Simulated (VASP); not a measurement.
# Rb2PdBrCl6 (a cell with a defect) in VASP: a series of runs, part 2 of 2

VASP 6.6.1. Earlier steps stand in the parts before.

**4. Single point, PBE**

The input, INCAR:

```
PREC = Accurate
ENCUT = 520
EDIFF = 1E-6
ISMEAR = -1
SIGMA = 0.05
LREAL = False
LASPH = True
NELM = 60
ALGO = Fast
ISIF = 2
LWAVE = False
LCHARG = True
GGA = PE
LELF = True
LVHAR = True
NBANDS = 50
```

The input, KPOINTS:

```
Automatic mesh
0
Gamma
  3 3 3
```

The input, POSCAR:

```
Rb2PdBrCl6
1.0
    0.0029070000      5.2961990000      5.2867080000
    5.4248320000     -0.0033320000      5.2929480000
    5.3788540000      5.2564610000      0.0426460000
Pd Rb Cl Br
1 2 6 1
Direct
    0.9883123564      1.0043196138     -0.0117791268
    0.2328461578      0.2322253293      0.3000460170
    0.7694408414      0.7442361678      0.7453128597
    0.7829491617      0.2471014534      0.2312821830
    0.2147537809      0.7517766870      0.1728311426
    0.2184201955      0.7630898089      0.8134063573
    0.8063958307      0.2325802408      0.6921303450
    0.1643173109      0.2183388098      0.8260655462
    0.7663793351      0.7956792205      0.1960676081
    0.4108090589      0.6230295088      0.5056903128
```

Potentials or basis: VASP PAW PBE potentials, release 64 (Pd, Rb_sv, Cl, Br).

Started as:

```bash
cat potpaw_PBE.64/Pd/POTCAR potpaw_PBE.64/Rb_sv/POTCAR potpaw_PBE.64/Cl/POTCAR potpaw_PBE.64/Br/POTCAR > POTCAR
mpirun -np 1 vasp_std > vasp.out
```

OUTCAR:

```text
PREC = Accurate
   ENCUT = 520
   EDIFF = 1E-6
   ISMEAR = -1
   LREAL = False
   LASPH = True
   NELM = 60
   ISIF = 2
   GGA = PE

 ion  position               nearest neighbor table
   1  0.988  0.004  0.988-   8 2.08   5 2.21   6 2.27   9 2.27   7 2.56   4 2.64   2 4.19   3 4.45
                             3 4.56   3 4.61
   2  0.233  0.232  0.300-   7 3.08   5 3.49   4 3.59   6 3.66   8 3.68   9 3.74  10 3.76   6 3.79
                             8 3.90   4 3.94   9 3.95   1 4.19   3 5.02   3 5.18   3 5.20   3 5.38
   3  0.769  0.744  0.745-   8 3.56   9 3.59   7 3.65   4 3.65   6 3.72   5 3.77   4 3.78   6 3.83
                             5 3.91   9 3.95   7 3.96  10 3.98   8 4.15   1 4.45   1 4.56   1 4.61
   4  0.783  0.247  0.231-   1 2.64   2 3.59   3 3.65   3 3.78   2 3.94
   5  0.215  0.752  0.173-   1 2.21   6 2.65   2 3.49   3 3.77   3 3.91
   6  0.218  0.763  0.813-   1 2.27  10 2.50   5 2.65   2 3.66   3 3.72   2 3.79   3 3.83
   7  0.806  0.233  0.692-   1 2.56   2 3.08   3 3.65   3 3.96
   8  0.164  0.218  0.826-   1 2.08   3 3.56   2 3.68   2 3.90   3 4.15
   9  0.766  0.796  0.196-   1 2.27   3 3.59   2 3.74   2 3.95   3 3.95
  10  0.411  0.623  0.506-   6 2.50   2 3.76   3 3.98

  LATTYP: Found a triclinic cell.
 ALAT       =     7.5817107874
 B/A-ratio  =     1.3923167138
 C/A-ratio  =     0.9996674373
 COS(alpha) =     0.0009515472
 COS(beta)  =     0.5127404496
 COS(gamma) =     0.7018938664

  Lattice vectors:

 A1 = (  -5.4219250000,   5.2995310000,  -0.0062400000)
 A2 = (  -0.0430710000,  10.5559920000,   0.0364060000)
 A3 = (  -5.4248320000,   0.0033320000,  -5.2929480000)

Analysis of symmetry for initial positions (statically):
=====================================================================
 Subroutine PRICEL returns:
 Original cell was already a primitive cell.

 Routine SETGRP: Setting up the symmetry group for a
 triclinic supercell.

 Subroutine GETGRP returns: Found  1 space group operations
[... 148 lines left out ...]
   LHFCALC =     F    Hartree Fock is set to
   AEXX    =    0.0000 exact exchange contribution
   IVDW    =     0    specifies the selected vdW correction
   LEPSILON=     F    determine dielectric tensor
   LRPA    =     F    only Hartree local field effects (RPA)
 non-spin polarized calculation
 RMM-DIIS sequential band-by-band and
  energy-cutoff  :      520.00
  volume of cell :      300.32
 maximum number of plane-waves:      8102
   NGX = 27   NGY = 29   NGZ = 27

 number of electron      77.0000000 magnetization

 Free energy of the ion-electron system (eV)
  ---------------------------------------------------
  ext. energy  EPLUGINS =         0.00000000
  ---------------------------------------------------
  free energy    TOTEN  =       -27.59355909 eV

  energy without entropy =      -27.55952956  energy(sigma->0) =      -27.57654432

 E-fermi :   0.2647     XC(G=0):  -7.9115

 val. band max:        0.1424166495   @ k =  -0.3333  -0.3333   0.3333
 cond. band min:       0.3185373651   @ k =   0.0000   0.0000   0.0000
 fundamental gap:      0.1761207156
 Fermi energy:         0.2646911122

 k-point     1 :       0.0000    0.0000    0.0000
  band No.  band energies     occupation
      1     -25.1497      2.00000
      2     -24.9698      2.00000
      3     -15.5118      2.00000
      4     -14.2970      2.00000
      5     -14.0929      2.00000
      6     -13.6156      2.00000
[... 731 lines left out ...]
     49       8.2974      0.00000
     50       8.4574      0.00000

------------------------ aborting loop because EDIFF is reached ----------------------------------------

  FORCE on cell =-STRESS in cart. coord.  units (eV):
  Direction    XX          YY          ZZ          XY          YZ          ZX
  --------------------------------------------------------------------------------------
  -------------------------------------------------------------------------------------
  Total        3.7403657      3.7586254     14.8746434      0.7032029      0.9371009     -1.1641408
  in kB       19.9542095     20.0516222     79.3536722      3.7514671      4.9992729     -6.2104917
  external PRESSURE =      39.7865013 kB  Pullay stress =       0.0000000 kB

 VOLUME and BASIS-vectors are now :
 -----------------------------------------------------------------------------
  energy-cutoff  :      520.00
  volume of cell :      300.32
      direct lattice vectors                 reciprocal lattice vectors
     0.002907000  5.296199000  5.286708000    -0.092640987  0.094027258  0.095008508
     5.424832000 -0.003332000  5.292948000     0.091779238 -0.094685411  0.094804929
     5.378854000  5.256461000  0.042646000     0.093399516  0.095443957 -0.095666661

 POSITION                                       TOTAL-FORCE (eV/Angst)
 -----------------------------------------------------------------------------------
      5.34180     10.42883      5.28993         1.171443     -2.041257     -3.062093
      2.87436      2.80961      2.47294        -0.252936     -0.052810      0.247857
      8.04852      7.99034      8.03880         0.018097     -0.013500     -0.009206
      2.58679      5.36156      5.45698        -0.151190     -0.267632     -0.552367
      5.00852      2.04335      5.12183         0.645007      2.181672     -0.061519
      8.51546      5.42989      5.22841        -1.620175     -0.460557      0.131633
      4.98692      7.90821      5.52373         0.598055      0.710281     -0.468383
      5.62822      5.21171      2.05958        -0.024203      0.170834      4.892173
      5.37327      5.08687      8.27147         0.025670     -0.214685     -0.471480
      6.10106      4.83179      5.49106        -0.409769     -0.012347     -0.646615
 -----------------------------------------------------------------------------------
    total drift:                                0.002519      0.001033     -0.001032

  FREE ENERGIE OF THE ION-ELECTRON SYSTEM (eV)
  ---------------------------------------------------
  free  energy   TOTEN  =       -27.5935590911 eV

  energy  without entropy=      -27.5595295565  energy(sigma->0) =      -27.57654432
```

OSZICAR:

```text
N       E                     dE             d eps       ncg     rms          rms(c)
DAV:   1     0.556745273418E+03    0.55675E+03   -0.33677E+04  1400   0.132E+03
DAV:   2     0.211831097475E+02   -0.53556E+03   -0.51953E+03  1854   0.267E+02
DAV:   3    -0.293607685235E+02   -0.50544E+02   -0.49975E+02  1784   0.864E+01
DAV:   4    -0.304537539710E+02   -0.10930E+01   -0.10899E+01  1832   0.134E+01
DAV:   5    -0.305028049703E+02   -0.49051E-01   -0.49044E-01  2120   0.221E+00    0.222E+01
RMM:   6    -0.307863856818E+02   -0.28358E+00   -0.23284E+01  1617   0.158E+01    0.283E+01
RMM:   7    -0.279170626139E+02    0.28693E+01   -0.30372E+00  1638   0.716E+00    0.109E+01
RMM:   8    -0.276199693439E+02    0.29709E+00   -0.10978E+00  1650   0.371E+00    0.540E+00
RMM:   9    -0.276077797159E+02    0.12190E-01   -0.25840E-01  1655   0.169E+00    0.139E+00
RMM:  10    -0.275938207009E+02    0.13959E-01   -0.41846E-02  1690   0.787E-01    0.374E-01
RMM:  11    -0.275929130947E+02    0.90761E-03   -0.88721E-03  1847   0.344E-01    0.196E-01
RMM:  12    -0.275932966577E+02   -0.38356E-03   -0.35957E-03  1861   0.216E-01    0.906E-02
RMM:  13    -0.275934794548E+02   -0.18280E-03   -0.83642E-04  2376   0.107E-01    0.523E-02
RMM:  14    -0.275935377701E+02   -0.58315E-04   -0.21666E-04  2342   0.564E-02    0.153E-02
RMM:  15    -0.275935528459E+02   -0.15076E-04   -0.79447E-05  2564   0.305E-02    0.703E-03
RMM:  16    -0.275935567611E+02   -0.39152E-05   -0.30000E-05  2485   0.166E-02    0.415E-03
RMM:  17    -0.275935583959E+02   -0.16348E-05   -0.11185E-05  2176   0.990E-03    0.197E-03
RMM:  18    -0.275935590911E+02   -0.69524E-06   -0.56088E-06  1612   0.638E-03
   1 F= -.27593559E+02 E0= -.27576544E+02  d E =-.340295E-01
```

stdout:

```text
POSCAR found type information on POSCAR PdRbClBr
 POSCAR found :  4 types and      10 ions
 scaLAPACK will be used
 LDA part: xc-table for (Slater+PW92), standard interpolation
 POSCAR, INCAR and KPOINTS ok, starting setup
 FFT: planning ... GRIDC
 FFT: planning ... GRID_SOFT
 FFT: planning ... GRID
 WAVECAR not read
 entering main loop
```

It took 3.5 min on 1 thread of Intel Xeon 6975P-C (Granite Rapids), shared host; peak memory 0.56 GiB.

Results:

| Item | Value |
| --- | --- |
| Free energy | -27.5936 eV |
| Pressure | 4.0 GPa |
| Largest force | 4.895 eV/Å |
| Band gap on the k mesh | none (metal or under the smearing width) |

Forces in eV/Å, atoms in the order of the input:
```
Pd   1.171 -2.041 -3.062
Rb  -0.253 -0.053  0.248
Rb   0.018 -0.013 -0.009
Cl  -0.151 -0.268 -0.552
Cl   0.645  2.182 -0.062
Cl  -1.620 -0.461  0.132
Cl   0.598  0.710 -0.468
Cl  -0.024  0.171  4.892
Cl   0.026 -0.215 -0.471
Br  -0.410 -0.012 -0.647
```

Stress tensor (GPa, compression positive):
```
 2.00  0.38 -0.62
 0.38  2.01  0.50
-0.62  0.50  7.94
```

Levels at points of the mesh, in eV from the Fermi level:
| k point | band 35 | band 36 | band 37 | band 38 | band 39 | band 40 | band 41 | band 42 |
| --- | --- | --- | --- | --- | --- | --- | --- | --- |
| (0.00, 0.00, 0.00) | -0.73 | -0.45 | -0.34 | -0.28 | 0.05 | 1.72 | 1.72 | 4.48 |

Caveat: an odd number of electrons without spin polarisation forces a metal; a magnetic or distorted state may lie lower.
